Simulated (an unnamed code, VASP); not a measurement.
# Sc2AlHCSNOF (H-AlN-F chair under Sc2COS MXene, AC): VASP beside the unnamed code, part 2 of 2

Aim: how closely do two programs agree when they are given the same cell, functional and k mesh?

VASP 6.6.1 and the unnamed code.

So far: Set-up; VASP: single point, PBEsol with D3(BJ).

### Step 3. The unnamed code: single point, PBEsol with D3(BJ)

Level of this step: the unnamed code beside VASP: Kohn-Sham DFT, plane waves, PBEsol with D3(BJ) (unnamed code).

The unnamed code runs on its default PAW (the set named soft_2) files.

The same cell, functional, mesh and smearing now go to the unnamed code, which takes its cutoff from its data sets.

File input.yaml:

```yaml
crystal:
  lattice:
    - [3.2205964409, 0.0, 0.0]
    - [-1.6102982204, 2.7891183331, 0.0]
    - [0.0, 0.0, 29.5730368445]
  atoms:
    - { symbol: F, position: [0.6666666667, 0.3333333333, 0.3094798791] }
    - { symbol: "N", position: [0.6666666667, 0.3333333333, 0.3596026607] }
    - { symbol: Al, position: [0.3333333333, 0.6666666667, 0.3790559563] }
    - { symbol: H, position: [0.3333333333, 0.6666666667, 0.4329989414] }
    - { symbol: S, position: [0.0, 0.0, 0.5037709377] }
    - { symbol: Sc, position: [0.3333333333, 0.6666666667, 0.5601830068] }
    - { symbol: Sc, position: [0.0, 0.0, 0.6582058705] }
    - { symbol: C, position: [0.6666666667, 0.3333333333, 0.6022588999] }
    - { symbol: O, position: [0.3333333333, 0.6666666667, 0.683250143] }
hamiltonian:
  xc: pbesol
  pseudopotentials: { kind: paw }
  dispersion: d3bj
kpoints:
  mp_grid: { grid: [12, 12, 1] }
scf:
  occupations: { method: fermi_dirac, width: 0.05 }
  n_extra_bands: 6
efield:
  axis: 3
  dipole_correction: true
  ramp_width: 0.04
output:
  forces: true
  eigenvalues: true
```

Run with:

```
$ dft run input.yaml --threads 4 --pin off --max-ram 9216MiB --backend cpu --events-out ev --progress --plain --runs-dir out
```

Numbers of over 12 decimals in the logs are rounded to 6 here.

The log of the run:

```text
scf.n_extra_bands = 6 over 27 filled bands (N_el = 54.0): the run solves 33 bands
Engine: dft, x86_64-unknown-linux-gnu
Pseudopotentials: kind: paw
Pseudopotential: F, paw, valence charge 7, recommended cutoff 420 eV (normal), F.paw
Pseudopotential: N, paw, valence charge 5, recommended cutoff 420 eV (normal), N.paw
Pseudopotential: Al, paw, valence charge 3, recommended cutoff 420 eV (normal), Al.paw
Pseudopotential: H, paw, valence charge 1, recommended cutoff 420 eV (normal), H.paw
Pseudopotential: S, paw, valence charge 6, recommended cutoff 420 eV (normal), S.paw
Pseudopotential: Sc, paw, valence charge 11, recommended cutoff 420 eV (normal), Sc.paw
Pseudopotential: C, paw, valence charge 4, recommended cutoff 420 eV (normal), C.paw
Pseudopotential: O, paw, valence charge 6, recommended cutoff 420 eV (normal), O.paw
Functional definition: PBEsol
  exchange = pbesol_x
  correlation = pbesol_c
Crystal: 9 atoms, lattice volume = 265.643 Å³
Basis set: ecut = 420 eV, 5295 PW (Γ), exchange–correlation on 48×48×400 points (8 copies of the dense FFT grid, shifted against one another)
Bands: 33, of which v1, the nominal top of the filled ones, is band 27 counted from 1 (26 counted from 0)
Symmetry: 6 space group operations
Space group: P3m1 (ITA 156), of the structure as read, at distance tolerance 6.4e-5 Å
k-points: 19 of 144 (time reversal used)
Non-local potential: F, projectors of the file, l = 0: 2, l = 1: 2, l = 2: 1
Non-local potential: N, projectors of the file, l = 0: 2, l = 1: 2, l = 2: 1
Non-local potential: Al, projectors of the file, l = 0: 2, l = 1: 2, l = 2: 1
Non-local potential: H, projectors of the file, l = 0: 2, l = 1: 1
Non-local potential: S, projectors of the file, l = 0: 2, l = 1: 2, l = 2: 2
Non-local potential: Sc, projectors of the file, l = 0: 3, l = 1: 2, l = 2: 3, l = 3: 1
Non-local potential: C, projectors of the file, l = 0: 2, l = 1: 2, l = 2: 1
Non-local potential: O, projectors of the file, l = 0: 2, l = 1: 2, l = 2: 1
PAW form: soft (Blöchl's): semilocal exchange-correlation on the pseudo side does not see the compensation charge
PAW frozen core: F, regenerated for the run's functional, and the local potential with it (the file was generated under x = pbe(κ = 0.804, μ = 0.219515), c = pbe(β = 0.066725))
PAW frozen core: N, regenerated for the run's functional, and the local potential with it (the file was generated under x = pbe(κ = 0.804, μ = 0.219515), c = pbe(β = 0.066725))
PAW frozen core: Al, regenerated for the run's functional, and the local potential with it (the file was generated under x = pbe(κ = 0.804, μ = 0.219515), c = pbe(β = 0.066725))
PAW frozen core: S, regenerated for the run's functional, and the local potential with it (the file was generated under x = pbe(κ = 0.804, μ = 0.219515), c = pbe(β = 0.066725))
PAW frozen core: Sc, regenerated for the run's functional, and the local potential with it (the file was generated under x = pbe(κ = 0.804, μ = 0.219515), c = pbe(β = 0.066725))
PAW frozen core: C, regenerated for the run's functional, and the local potential with it (the file was generated under x = pbe(κ = 0.804, μ = 0.219515), c = pbe(β = 0.066725))
PAW frozen core: O, regenerated for the run's functional, and the local potential with it (the file was generated under x = pbe(κ = 0.804, μ = 0.219515), c = pbe(β = 0.066725))
PAW one-centre angular grid: F, 110 points (default); XC on 64 Gauss nodes
PAW one-centre angular grid: N, 110 points (default); XC on 64 Gauss nodes
PAW one-centre angular grid: Al, 110 points (default); XC on 64 Gauss nodes
PAW one-centre angular grid: H, 110 points (default); XC on 64 Gauss nodes
PAW one-centre angular grid: S, 110 points (default); XC on 64 Gauss nodes
PAW one-centre angular grid: Sc, 590 points (default); XC on 64 Gauss nodes
PAW one-centre angular grid: C, 110 points (default); XC on 64 Gauss nodes
PAW one-centre angular grid: O, 110 points (default); XC on 64 Gauss nodes
Initial density: superposition of atomic densities (neutral atoms: chi_scale 0, normalization atom), corrected by the library's trained network
Initial wavefunctions: pseudopotential atomic-orbital guess
Functional: x = pbesol(κ = 0.804, μ = 0.123457), c = pbesol(β = 0.046)
SCF iter   1: F=—  HF=-7638.563981 eV  |F-HF|=—  |Δ(HF+E_count)|=         —  Δρ=7.14e-3  dr2=2.88e-1  ethr=1.77e-3  p=0.020 e·Å  D=1.38e-2 V/Å  ΔV_dip=-0.41 eV  dr2_dipole=3.65e-2  V_vac-E_F(+/−)=6.12/6.53 eV  ⟨swp⟩=8.2  Hψ=3144  notcnv=0  defer=3
efield: sawtooth ramp at fractional position 0.9764 (placed from the atoms, in the widest stretch of the axis that holds none; the zero of the levels goes with the place), width 0.0400; the density the first Hamiltonian is built on has a dipole p = 0.020 e·Å; the dipole correction subtracts the counter field D = 1.38e-2 V/Å, which shifts the + side's vacuum level by -0.41 eV against the − side's; the planar-averaged density in the ramp window peaks in size at 3.6e-6 e/Å³
preconditioner: auto → LDOS  [metal: Δε(μ)=0.107 eV  Ē_g=8.460 eV  σ=0.050 eV  W_gap=0.43  n_scr=18 (ndim 8)  ℏωp=13.7 eV  f_vac=0.545  D(μ)=1.71/eV (n_scr^D=10)  β→1.0]
SCF iter   2: F=—  HF=-7638.566776 eV  |F-HF|=—  |Δ(HF+E_count)|=   2.79e-3  Δρ=8.21e-3  dr2=2.74e-1  ethr=5.33e-4  p=0.016 e·Å  D=1.11e-2 V/Å  ΔV_dip=-0.33 eV  dr2_dipole=1.92e-5  V_vac-E_F(+/−)=6.59/6.92 eV  ⟨swp⟩=3.4  Hψ=1273  notcnv=0  defer=19
SCF iter   3: F=—  HF=-7638.526647 eV  |F-HF|=—  |Δ(HF+E_count)|=   4.01e-2  Δρ=3.36e-3  dr2=3.60e-2  ethr=5.07e-4  p=-0.011 e·Å  D=-7.17e-3 V/Å  ΔV_dip=0.21 eV  dr2_dipole=1.48e-3  V_vac-E_F(+/−)=6.48/6.27 eV  ⟨swp⟩=2.9  Hψ=1110  notcnv=0  defer=19
SCF iter   4: F=—  HF=-7638.521206 eV  |F-HF|=—  |Δ(HF+E_count)|=   5.44e-3  Δρ=1.35e-3  dr2=5.93e-3  ethr=6.67e-5  p=0.006 e·Å  D=3.84e-3 V/Å  ΔV_dip=-0.11 eV  dr2_dipole=1.09e-3  V_vac-E_F(+/−)=6.48/6.59 eV  ⟨swp⟩=2.6  Hψ=1210  notcnv=0  defer=19
SCF iter   5: F=—  HF=-7638.520262 eV  |F-HF|=—  |Δ(HF+E_count)|=   9.43e-4  Δρ=4.06e-4  dr2=7.78e-4  ethr=1.10e-5  p=-0.000 e·Å  D=-2.81e-4 V/Å  ΔV_dip=0.01 eV  dr2_dipole=1.03e-4  V_vac-E_F(+/−)=6.52/6.51 eV  ⟨swp⟩=2.0  Hψ=867  notcnv=0  defer=19
SCF iter   6: F=—  HF=-7638.520199 eV  |F-HF|=—  |Δ(HF+E_count)|=   6.33e-5  Δρ=1.28e-4  dr2=8.50e-5  ethr=1.44e-6  p=-0.001 e·Å  D=-8.91e-4 V/Å  ΔV_dip=0.03 eV  dr2_dipole=7.92e-6  V_vac-E_F(+/−)=6.54/6.51 eV  ⟨swp⟩=2.0  Hψ=881  notcnv=0  defer=19
SCF iter   7: F=—  HF=-7638.520031 eV  |F-HF|=—  |Δ(HF+E_count)|=   1.68e-4  Δρ=4.31e-5  dr2=5.11e-6  ethr=1.57e-7  p=-0.002 e·Å  D=-1.44e-3 V/Å  ΔV_dip=0.04 eV  dr2_dipole=2.10e-8  V_vac-E_F(+/−)=6.55/6.51 eV  ⟨swp⟩=2.1  Hψ=911  notcnv=0  defer=19
SCF iter   8: F=—  HF=-7638.520034 eV  |F-HF|=—  |Δ(HF+E_count)|=   2.20e-6  Δρ=1.51e-5  dr2=4.09e-7  ethr=9.46e-9  p=-0.002 e·Å  D=-1.46e-3 V/Å  ΔV_dip=0.04 eV  dr2_dipole=2.85e-8  V_vac-E_F(+/−)=6.55/6.51 eV  ⟨swp⟩=2.2  Hψ=942  notcnv=0  defer=19
SCF iter   9: F=-7638.520035 eV  HF=-7638.520035 eV  |F-HF|=1.45e-7  |Δ(HF+E_count)|=   9.96e-7  Δρ=3.42e-6  dr2=1.89e-8  ethr=1.85e-10  p=-0.002 e·Å  D=-1.49e-3 V/Å  ΔV_dip=0.04 eV  dr2_dipole=2.95e-10  V_vac-E_F(+/−)=6.55/6.51 eV  ⟨swp⟩=14.5  Hψ=3046  notcnv=0
SCF 1 converged in 9 iterations: F = -7638.520035 eV  dr2 = 1.89e-8
  greatest PAW one-centre occupation: 0.998 electrons in one spin orbital (limit 2), on the Sc atom at site 6 (counted from 0), in its partial waves of l = 0
SCF converged after 9 iterations
Free energy (F): -7638.520035 eV
Harris-Foulkes:  -7638.520035 eV  (|F-HF|=1.45e-7)
Internal energy: -7638.503207 eV  (E = F + TS)
E sigma→0 (E₀):  -7638.511621 eV
Entropy (-TS):   -0.016828 eV (-1.870 meV/atom)
Fermi energy:    -0.800945 eV
Dipole field:    D = -0.001466 V/Å  (p = -0.002152 e·Å, saw-weighted, corrected)
Work function:   Φ+ = 6.5504 eV   Φ− = 6.5070 eV
Levels:          The Fermi level and band energies are counted from a zero that moves with the ramp; work functions are not
--- Per-component energies (eV) ---
  E_band       = -784.922738
  E_kinetic    = 1264.808466
  E_local      = -48838.299340  (includes V_loc(G=0)·N_el)
  E_nonlocal   = 399.471575
  E_hartree    = 23734.728320
  E_xc         = -610.244147
  E_vxc        = -715.972931  (∫ρ·V_xc dr)
  E_paw        = -3464.384309  (= ΣΔE_a)
  E_vpaw       = -364.464066  (= ΣTr[D̂ρ^β])
  E_aug_tail   = 0.003457  (compensation charges beyond the density's cutoff)
  E_efield     = 0.000002  (sawtooth field / dipole correction)
  E_vefield    = 0.072149  (∫n·V_field dr)
  E_ewald      = 19876.366488
  E_disp       = -1.419786  (pairwise vdW)
  E_core_change = 0.466068  (= ΣΔE_core)
  E_smearing   = -0.016828  (= −TS)
  E_closure    = 0.000000  (closes the sum)
  Σ components = -7638.520035   (vs F -7638.520035, Δ=0.00e0)
--- Forces (eV/Å), atoms counted from 1 ---
  atom   1  F      0.00000000    -0.00000000     0.25091577
  atom   2  N      0.00000000    -0.00000000    -0.22802193
  atom   3  Al     0.00000000    -0.00000000     0.02294131
  atom   4  H      0.00000000    -0.00000000    -0.01031749
  atom   5  S     -0.00000000     0.00000000     0.02673728
  atom   6  Sc     0.00000000    -0.00000000    -0.00773589
  atom   7  Sc     0.00000000    -0.00000000     0.04280206
  atom   8  C      0.00000000    -0.00000000    -0.02160919
  atom   9  O     -0.00000000     0.00000000    -0.07584871
  max |Σ_I F_I| component: 1.37e-4 eV/Å
--- Band table (eV; the first three rows and the last of 19) ---
  k-point 0: bands = [... 23 lower, -1.0478, -1.0478, -0.8335, 0.8554, 0.8554, 1.2055, 2.9308, 3.0278, ... 2 higher]
  k-point 1: bands = [... 23 lower, -1.4875, -1.0418, -0.5573, 0.2804, 0.6311, 1.3799, 2.8563, 3.1770, ... 2 higher]
  k-point 2: bands = [... 23 lower, -2.0048, -1.0518, -0.9509, -0.4062, 0.2024, 1.6816, 2.5204, 3.4099, ... 2 higher]
  k-point 18: bands = [... 23 lower, -2.6646, -2.2884, -1.9278, -1.7503, -1.3509, 1.9052, 2.9905, 3.6222, ... 2 higher]
```

It took 3.5 s on 4 threads of Intel Xeon Platinum 8488C (Sapphire Rapids), shared host; peak memory 0.69 GiB.

### Step 4. Side by side

Known differences besides the PAW data sets themselves: the cutoff is 420 eV in the unnamed code and 520 eV in VASP (PREC = Normal); the unnamed code makes its cores anew for this functional, VASP keeps those of its PBE data sets; VASP leaves aspherical gradient terms in its spheres out (LASPH is not set), the unnamed code keeps them. Total energies have different zeros and are not compared.

The two programs side by side:

| quantity | unnamed code | VASP | difference |
| --- | --- | --- | --- |
| work function, lower of the two faces (eV) | 6.51 | 6.55 | -0.04 |
| work function, higher of the two faces (eV) | 6.55 | 6.55 | 0.00 |

At this near-relaxed geometry the largest component of a force difference is 236 meV/Å.

### Step 5. Further runs

The difference is large enough to ask for its cause, so further runs change the set-up of one program at a time, as the table lists.

| run | r.m.s. force difference (meV/Å) |
| --- | --- |
| as above | 67 |
| cores kept as stored, as VASP does, whose cores stay as stored | 65 |
| norm-conserving potentials (cutoff 1143 eV) | 48 |

Wall times of the further runs, in the table's order: the unnamed code 3.9 s and the unnamed code 30 s, on 4 threads of Intel Xeon Platinum 8488C (Sapphire Rapids), shared host.

### Step 6. Summary of results

- r.m.s. force difference (single point, PBEsol with D3(BJ)): 67 meV/Å

What this shows: The r.m.s. force difference is 67 meV/Å (single point, PBEsol with D3(BJ)), beyond the 12 meV/Å picked in this series as the mark of a large difference. For single point, PBEsol with D3(BJ): no further run halves the r.m.s. force difference; only the unnamed code's side was varied. 1 further run on this material is not shown. Differences of this kind measure data sets and numerical settings, not the functional's error against experiment.

[Lines on the potential files, build, host, timing and source positions are cut from VASP's logs without a mark.]

[Logs are printed without paths, hosts, clocks, repeated set-up lines and the standing remarks that a program may print on its own settings, such as how far it seeks lower states.]

[Hosts, paths, dates, database ids (printed as entryN), source tags and the programs' standing remarks are cut or masked in the printed files.]
